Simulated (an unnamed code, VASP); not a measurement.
**Cross-check of GePt between VASP and the unnamed code**

Aim: how closely do two programs agree when they are given the same cell, functional and k mesh? The cell is generated by rule, not measured, and may not be a known phase. The cell is taken from a series of runs on this material, whose earlier steps may have relaxed, scaled, displaced or heated it; both programs get it as it stands.

Main program and level: unnamed code; plane waves, with VASP 6.6.1 beside it; r2SCAN.

The structure was built from a prototype and need not be the compound's stable phase.

## Step 1: Set-up

It takes space group Pmma (No. 51, orthorhombic). The conventional cell has a = 4.465 Å, b = 3.157 Å, c = 4.465 Å, α = 90.00°, β = 90.00°, γ = 90.00°. Nearest to Pt lie 8 Ge at 2.69 to 2.78 Å and 2 Pt at 2.97 Å. Nearest to Ge lie 8 Pt at 2.69 to 2.78 Å. Farther neighbours are not listed.

## Step 2: unnamed code: single point, r2SCAN, pair 1

The unnamed code runs on its default PAW (the set named soft_2) files.

A single point takes one fixed geometry, so differences don't come from the geometry; what else differs is listed under the comparison.

The input, input.yaml:

```yaml
crystal:
  lattice:
    - [-3.1569466852, 0.0, 0.0]
    - [0.0, -3.1569466852, -3.1569466852]
    - [0.0, -3.1569466852, 3.1569466852]
  atoms:
    - { symbol: Pt, position: [0.0, 0.4686421852, 0.5] }
    - { symbol: Pt, position: [0.0, 0.0313578148, 0.0] }
    - { symbol: Ge, position: [0.5, -0.0180009346, 0.5] }
    - { symbol: Ge, position: [0.5, 0.5180009346, 0.0] }
kpoints:
  mp_grid: { grid: [14, 10, 10] }
hamiltonian:
  xc: r2scan
scf:
  occupations: { method: methfessel_paxton, width: 0.2 }
output:
  forces: true
  stress: true
  eigenvalues: true
```

On the command line:

```
> dft run input.yaml --threads 4 --pin off --max-ram 7168MiB --backend cpu --events-out ev --progress --plain --runs-dir out
```

Numbers of over 12 decimals in the logs are rounded to 6 here.

Log:

```text
Engine: dft, aarch64-unknown-linux-gnu
Pseudopotentials: kind: paw
Pseudopotential: Pt, paw, valence charge 18, recommended cutoff 500 eV (meta_gga), Pt.paw
Pseudopotential: Ge, paw, valence charge 14, recommended cutoff 500 eV (meta_gga), Ge.paw
Functional definition: r2SCAN
  parameter k0 = 0.174
  parameter k1 = 0.065
  parameter a1 = 4.9479
  exchange = r2scan_x(k0 = k0, k1 = k1, a1 = a1)
  correlation = r2scan_c
Crystal: 4 atoms, lattice volume = 62.926 Å³
Basis set: ecut = 500 eV, 1583 PW (Γ), exchange–correlation on 96×144×144 points (64 copies of the dense FFT grid, shifted against one another)
Bands: 39, of which v1, the nominal top of the filled ones, is band 32 counted from 1 (31 counted from 0)
Symmetry: 8 space group operations
Space group: Pmma (ITA 51), of the structure as read, at distance tolerance 4.0e-5 Å
k-points: 288 of 1400
Non-local potential: Pt, projectors of the file, l = 0: 3, l = 1: 2, l = 2: 2, l = 3: 1
Non-local potential: Ge, projectors of the file, l = 0: 2, l = 1: 2, l = 2: 3, l = 3: 1
PAW form: soft (Blöchl's): semilocal exchange-correlation on the pseudo side does not see the compensation charge
PAW frozen core: Pt, regenerated for the run's functional (the file was generated under x = pbe(κ = 0.804, μ = 0.219515), c = pbe(β = 0.066725))
PAW frozen core: Ge, regenerated for the run's functional (the file was generated under x = pbe(κ = 0.804, μ = 0.219515), c = pbe(β = 0.066725))
PAW one-centre angular grid: Pt, 590 points (default); XC on 160 Gauss nodes
PAW one-centre angular grid: Ge, 590 points (default); XC on 160 Gauss nodes
Initial density: superposition of atomic densities (neutral atoms: chi_scale 0, normalization atom), corrected by the library's trained network
Initial wavefunctions: pseudopotential atomic-orbital guess
Functional: x = r2scan, c = r2scan; τ floored in thin density (d = 2e-4 eV/Å³)
SCF iter   1: F=—  HF=-33679.463907 eV  |F-HF|=—  |Δ(HF+E_count)|=         —  Δρ=1.09e-2  dr2=6.52e-2  dr2_τ=2.10e-2  ethr=1.77e-3  ⟨swp⟩=5.0  Hψ=38074  notcnv=0
preconditioner: auto → Kerker (q_TF=auto, 2.736 Å⁻¹)  [metal: Δε(μ)=0.005 eV  Ē_g=18.106 eV  σ=0.200 eV  W_gap=0.02  n_scr=18 (ndim 8)  ℏωp=32.4 eV  f_vac=0.000  D(μ)=1.88/eV (n_scr^D=10)]
SCF iter   2: F=—  HF=-33679.486545 eV  |F-HF|=—  |Δ(HF+E_count)|=   2.26e-2  S|Δr|=    0.00e0  Δρ=4.26e-3  dr2=7.40e-3  dr2_τ=1.78e-3  ethr=1.02e-4  ⟨swp⟩=2.0  Hψ=20456  notcnv=0
SCF iter   3: F=—  HF=-33679.487948 eV  |F-HF|=—  |Δ(HF+E_count)|=   1.40e-3  S|Δr|=    0.00e0  Δρ=1.75e-3  dr2=8.88e-4  dr2_τ=8.63e-5  ethr=1.16e-5  ⟨swp⟩=2.0  Hψ=13941  notcnv=0
SCF iter   4: F=—  HF=-33679.488510 eV  |F-HF|=—  |Δ(HF+E_count)|=   5.61e-4  S|Δr|=    0.00e0  Δρ=5.30e-4  dr2=1.31e-4  dr2_τ=1.28e-5  ethr=1.39e-6  ⟨swp⟩=2.0  Hψ=17434  notcnv=0
SCF iter   5: F=—  HF=-33679.488575 eV  |F-HF|=—  |Δ(HF+E_count)|=   6.49e-5  S|Δr|=    0.00e0  Δρ=2.21e-4  dr2=2.95e-5  dr2_τ=7.45e-7  ethr=2.04e-7  ⟨swp⟩=2.0  Hψ=17675  notcnv=0
SCF iter   6: F=—  HF=-33679.488613 eV  |F-HF|=—  |Δ(HF+E_count)|=   3.81e-5  S|Δr|=    0.00e0  Δρ=4.03e-5  dr2=4.37e-7  dr2_τ=1.52e-7  ethr=4.61e-8  ⟨swp⟩=2.0  Hψ=17592  notcnv=0
SCF iter   7: F=—  HF=-33679.488613 eV  |F-HF|=—  |Δ(HF+E_count)|=   6.33e-7  S|Δr|=    0.00e0  Δρ=1.30e-5  dr2=1.22e-7  dr2_τ=5.87e-9  ethr=1.56e-10  ⟨swp⟩=8.1  Hψ=48727  notcnv=0
SCF iter   8: F=-33679.488613 eV  HF=-33679.488613 eV  |F-HF|=8.59e-10  |Δ(HF+E_count)|=   5.49e-8  S|Δr|=    0.00e0  Δρ=3.33e-6  dr2=9.25e-9  dr2_τ=6.89e-10  ethr=1.56e-10  ⟨swp⟩=4.0  Hψ=34846  notcnv=0
SCF 1 converged in 8 iterations: F = -33679.488613 eV  dr2 = 9.25e-9
  greatest PAW one-centre occupation: 1.000 electrons in one spin orbital (limit 2), on the Pt atom at site 1 (counted from 0), in its partial waves of l = 0
SCF converged after 8 iterations
Stability not checked: this state was not tested for a lower state beside it, because cold or Methfessel-Paxton smearing, or corrected tetrahedra, fill the levels in a way that the test cannot read (fill_not_monotonic; see scf.lower_state_search)
Free energy (F): -33679.488613 eV
Harris-Foulkes:  -33679.488613 eV  (|F-HF|=8.59e-10)
Internal energy: -33679.486738 eV  (E = F + TS)
E sigma→0 (E₀):  -33679.488144 eV
Entropy (-TS):   -0.001876 eV (-0.469 meV/atom)
Fermi energy:    18.176457 eV
--- Per-component energies (eV) ---
  E_band       = -533.773229
  E_kinetic    = 1502.231545
  E_local      = -7109.403981  (includes V_loc(G=0)·N_el)
  E_nonlocal   = 1242.988108
  E_hartree    = 2917.957612
  E_xc         = -639.876479
  E_vxc        = -814.404807  (∫ρ·V_xc dr)
  E_paw        = -23026.478987  (= ΣΔE_a)
  E_vpaw       = -1242.852138  (= ΣTr[D̂ρ^β])
  E_aug_tail   = 0.000340  (compensation charges beyond the density's cutoff)
  E_vtau       = 51.755641  (kinetic-family band-sum trace: ∫τ·v_τ [+ j·A + Jᵃ·Aᵃ] dr)
  E_ewald      = -8564.270375
  E_core_change = -2.634520  (= ΣΔE_core)
  E_smearing   = -0.001876  (= −TS)
  E_closure    = -0.000000  (closes the sum)
  Σ components = -33679.488613   (vs F -33679.488613, Δ=0.00e0)
--- Forces (eV/Å), atoms counted from 1 ---
  atom   1  Pt     0.00000000     0.02909675     0.02909675
  atom   2  Pt     0.00000000    -0.02909675    -0.02909675
  atom   3  Ge     0.00000000     0.00618831     0.00618831
  atom   4  Ge     0.00000000    -0.00618831    -0.00618831
  max |Σ_I F_I| component: 3.47e-18 eV/Å
--- Stress (GPa, compression-positive) ---
       -0.585425       0.000000      -0.000000
        0.000000       1.470444      -0.462850
       -0.000000      -0.462850       1.470444
  P = ⅓ Tr σ = 0.7852 GPa (7.852 kbar)
--- Band table (eV; the first three rows and the last of 288) ---
  k-point 0: bands = [... 28 lower, 15.7932, 15.9226, 16.5187, 18.1976, 18.9821, 20.0667, 20.5028, 20.5268, ... 3 higher]
  k-point 1: bands = [... 28 lower, 15.6986, 15.7717, 16.5765, 18.3261, 19.1735, 20.1187, 20.2816, 20.5216, ... 3 higher]
  k-point 2: bands = [... 28 lower, 15.4853, 15.6228, 16.7352, 18.3632, 19.5075, 19.5368, 20.8547, 20.9597, ... 3 higher]
  k-point 287: bands = [... 28 lower, 14.9921, 14.9921, 16.8116, 16.8116, 18.2348, 18.2348, 19.3353, 19.3353, ... 3 higher]
```

Run time: 41 s. Hardware: 4 threads of Arm Neoverse N1, shared host; peak memory 0.96 GiB.

The run ends at a pressure of 0.79 GPa, with forces up to 0.041 eV/Å.

## Step 3: VASP: single point, r2SCAN, pair 1

The same cell, functional, mesh and smearing now go to VASP, with its own data sets.

Lines of VASP's logs that name or quote its potential files are left out.

The input, INCAR:

```
SYSTEM = GePt
PREC = Accurate
ENCUT = 550
EDIFF = 1E-06
NELM = 120
ISMEAR = 1
SIGMA = 0.2
LREAL = .FALSE.
ALGO = Normal
METAGGA = R2SCAN
LASPH = .TRUE.
NBANDS = 30
LORBIT = 11
LWAVE = .FALSE.
LCHARG = .FALSE.
ISIF = 2
GGA_COMPAT = .FALSE.
LMIXTAU = .TRUE.
KPAR = 2
```

The input, POSCAR:

```
GePt
1.0
   -3.1569466852      0.0000000000      0.0000000000
    0.0000000000     -3.1569466852     -3.1569466852
    0.0000000000     -3.1569466852      3.1569466852
Pt Ge
2 2
Direct
    0.0000000000      0.4686421852      0.5000000000
    0.0000000000      0.0313578148      0.0000000000
    0.5000000000      0.9819990654      0.5000000000
    0.5000000000      0.5180009346      0.0000000000
```

The input, KPOINTS:

```
Automatic mesh
0
Gamma
14 10 10
0 0 0
```

The projector-augmented-wave data sets are Pt and Ge_d (PBE family, release 64).

On the command line:

```
> mpirun -np 2 vasp_std
```

Log:

```text
[banner, memory and clock lines left out]
running    2 mpi-ranks, on    1 nodes
 distrk:  each k-point on    1 cores,    2 groups
 distr:  one band on    1 cores,    1 groups

 POSCAR found type information on POSCAR PtGe
 POSCAR found :  2 types and       4 ions
|                                                                             |
|               ----> ADVICE to this user running VASP <----                  |
|                                                                             |
|     You enforced a specific xc type in the INCAR file but a different       |
|     [... a line on the potential file left out ...]
|     I HOPE YOU KNOW WHAT YOU ARE DOING!                                     |
|                                                                             |

 LDA part: xc-table for (None), standard interpolation
 POSCAR, INCAR and KPOINTS ok, starting setup
 FFT: planning ... GRIDC
 FFT: planning ... GRID_SOFT
 FFT: planning ... GRID
 WAVECAR not read
 entering main loop
       N       E                     dE             d eps       ncg     rms          rms(c)
DAV:   1     0.358254799700E+03    0.35825E+03   -0.24256E+04 22068   0.433E+03
DAV:   2    -0.692878724540E+02   -0.42754E+03   -0.40689E+03 17368   0.940E+02
DAV:   3    -0.137196572076E+03   -0.67909E+02   -0.64930E+02 19426   0.193E+02
DAV:   4    -0.140272258569E+03   -0.30757E+01   -0.30437E+01 19956   0.459E+01
DAV:   5    -0.140351782372E+03   -0.79524E-01   -0.79498E-01 19602   0.773E+00    0.146E+01
DAV:   6    -0.131270065345E+03    0.90817E+01   -0.62189E+00 18048   0.199E+01    0.910E+00
DAV:   7    -0.130755621048E+03    0.51444E+00   -0.69375E-01 18858   0.623E+00    0.440E+00
DAV:   8    -0.130862564777E+03   -0.10694E+00   -0.25731E-01 18026   0.312E+00    0.164E+00
DAV:   9    -0.130822808855E+03    0.39756E-01   -0.14954E-01 18478   0.265E+00    0.236E-01
DAV:  10    -0.130880658830E+03   -0.57850E-01   -0.30883E-02 18102   0.110E+00    0.138E-01
DAV:  11    -0.130877349414E+03    0.33094E-02   -0.81137E-03 19522   0.566E-01    0.160E-01
DAV:  12    -0.130880029872E+03   -0.26805E-02   -0.10941E-03 18400   0.215E-01    0.560E-02
DAV:  13    -0.130881415923E+03   -0.13861E-02   -0.48320E-04 19280   0.129E-01    0.183E-02
DAV:  14    -0.130881484830E+03   -0.68907E-04   -0.82936E-05 18608   0.651E-02    0.936E-03
DAV:  15    -0.130881482348E+03    0.24819E-05   -0.95453E-06 16134   0.190E-02    0.372E-03
DAV:  16    -0.130881482618E+03   -0.26979E-06   -0.54602E-06 16392   0.147E-02
   1 F= -.13088148E+03 E0= -.13088087E+03  d E =-.183783E-02
```

Parts of OUTCAR (step 3):

```text
ion  position               nearest neighbor table
   1  0.000  0.469  0.500-   3 2.69   3 2.69   4 2.74   4 2.74   4 2.74   4 2.74   3 2.78   3 2.78
                             2 2.97   2 2.97   2 3.36   2 3.36
   2  0.000  0.031  0.000-   4 2.69   4 2.69   3 2.74   3 2.74   3 2.74   3 2.74   4 2.78   4 2.78
                             1 2.97   1 2.97   1 3.36   1 3.36
   3  0.500  0.982  0.500-   1 2.69   1 2.69   2 2.74   2 2.74   2 2.74   2 2.74   1 2.78   1 2.78

  LATTYP: Found a simple tetragonal cell.
 ALAT       =     4.4645968179
 C/A-ratio  =     0.7071067812

 Subroutine GETGRP returns: Found  8 space group operations
 (whereof  4 operations were pure point group operations)

The static configuration has the point symmetry C_2v.
 The point group associated with its full space group is D_2h.

 Found    288 irreducible k-points:

   k-points           NKPTS =    288   k-points in BZ     NKDIM =    288   number of bands    NBANDS=     30

   dimension x,y,z NGX =    24 NGY =   36 NGZ =   36
   dimension x,y,z NGXF=    48 NGYF=   72 NGZF=   72

   ENCUT  =  550.0 eV  40.42 Ry    6.36 a.u.   6.04  8.54  8.54*2*pi/ulx,y,z

   NELECT =      48.0000    total number of electrons

 k-points in reciprocal lattice and weights: Automatic mesh
   0.00000000  0.00000000  0.00000000       0.001
   0.07142857  0.00000000  0.00000000       0.001
   0.14285714  0.00000000  0.00000000       0.001
   0.21428571  0.00000000  0.00000000       0.001
   0.28571429  0.00000000  0.00000000       0.001
   0.35714286  0.00000000  0.00000000       0.001
   0.42857143  0.00000000  0.00000000       0.001
   0.50000000  0.00000000  0.00000000       0.001
   0.00000000  0.10000000  0.00000000       0.001
[...]
0.42857143  0.50000000  0.50000000       0.001
   0.50000000  0.50000000  0.50000000       0.001

 average (electrostatic) potential at core
       1 -69.7304       2 -69.7304       3 -74.8739       4 -74.8739

 E-fermi :   9.7735

 k-point     1 :       0.0000    0.0000    0.0000
  band No.  band energies     occupation
    ...
     20       7.2763      2.00000
     21       7.4013      2.00000
     22       7.5295      2.00000
     23       8.1261      2.00000
     24       9.7988      0.78800
     25      10.5709     -0.00000
     26      11.6614     -0.00000
     27      12.1004     -0.00000
     28      12.1198     -0.00000
     29      14.9280      0.00000
    ...

 k-point     2 :       0.0714    0.0000    0.0000
  band No.  band energies     occupation
    ...
     20       7.1352      2.00000
     21       7.2587      2.00000
     22       7.6058      2.00000
     23       8.1662      2.00000
     24       9.5965      2.01749
     25      10.6556     -0.00000
     26      11.0100     -0.00000
     27      12.2746     -0.00000
     28      12.2900     -0.00000
     29      15.0386      0.00000
    ...

 k-point     3 :       0.1429    0.0000    0.0000
  band No.  band energies     occupation
    ...
     20       7.1327      2.00000
     21       7.6690      2.00000
     22       7.9786      2.00000
     23       8.2325      2.00000
     24       9.0184      2.00000
     25       9.8598      0.33973
     26      10.8321     -0.00000
     27      12.7414     -0.00000
     28      12.8096     -0.00000
     29      14.7298      0.00000
    ...

  Total       -0.2010369      0.6124585      0.6124585      0.0000000     -0.1842409      0.0000000
  in kB       -5.1186394     15.5939266     15.5939266      0.0000000     -4.6909944      0.0000000
  external PRESSURE =       8.6897379 kB  Pullay stress =       0.0000000 kB

  energy-cutoff  :      550.00
  volume of cell :       62.93
      direct lattice vectors                 reciprocal lattice vectors
    -3.156946685  0.000000000  0.000000000    -0.316761764  0.000000000  0.000000000
     0.000000000 -3.156946685 -3.156946685     0.000000000 -0.158380882 -0.158380882
     0.000000000 -3.156946685  3.156946685     0.000000000 -0.158380882  0.158380882

 POSITION                                       TOTAL-FORCE (eV/Angst)
 -----------------------------------------------------------------------------------
      0.00000     -3.05795      0.09899         0.000000      0.022032      0.022032
      0.00000     -0.09899     -0.09899         0.000000     -0.022032     -0.022032
     -1.57847     -4.67859     -1.52165         0.000000      0.012419      0.012419
     -1.57847     -1.63530     -1.63530         0.000000     -0.012419     -0.012419
 -----------------------------------------------------------------------------------
    total drift:                               -0.000000      0.000000     -0.000000

  FREE ENERGIE OF THE ION-ELECTRON SYSTEM (eV)
  ---------------------------------------------------
  free  energy   TOTEN  =      -130.8814826180 eV

  energy  without entropy=     -130.8796447863  energy(sigma->0) =     -130.88087001

 total charge
# of ion       s       p       d       tot
------------------------------------------
    1        0.625   0.480   8.206   9.311
    2        0.625   0.480   8.206   9.311
    3        1.164   1.014  10.083  12.261
    4        1.164   1.014  10.083  12.261
--------------------------------------------------
tot          3.578   2.986  36.578  43.143

[... 3 further parts left out ...]
```

The run ends at a pressure of 0.87 GPa, with forces up to 0.031 eV/Å.

## Step 4: Differences

Known differences besides the potentials themselves: VASP keeps PBE cores, the unnamed code makes them for the functional; the data sets hold 64 valence electrons in the unnamed code (on its default PAW (the set named soft_2) files) and 48 in VASP; the cutoff is 500 eV in the unnamed code and 550 eV in VASP. Total energies have different zeros and are not compared.

Both answers:

```
      quantity  unnamed  VASP  difference
pressure (GPa)    0.79  0.87       -0.08
```

The largest component of a force difference here is 7 meV/Å.

(Part 1 of 2 ends here.)

[Lines on the potential files, build, host, timing and source positions are cut from VASP's logs without a mark.]

[Logs are printed without paths, hosts, clocks, repeated set-up lines and the standing remarks that a program may print on its own settings, such as how far it seeks lower states.]

[Hosts, paths, dates, database ids (printed as entryN), source tags and the programs' standing remarks are cut or masked in the printed files.]

[VASP runs that did not converge can be left out without a line of their own.]
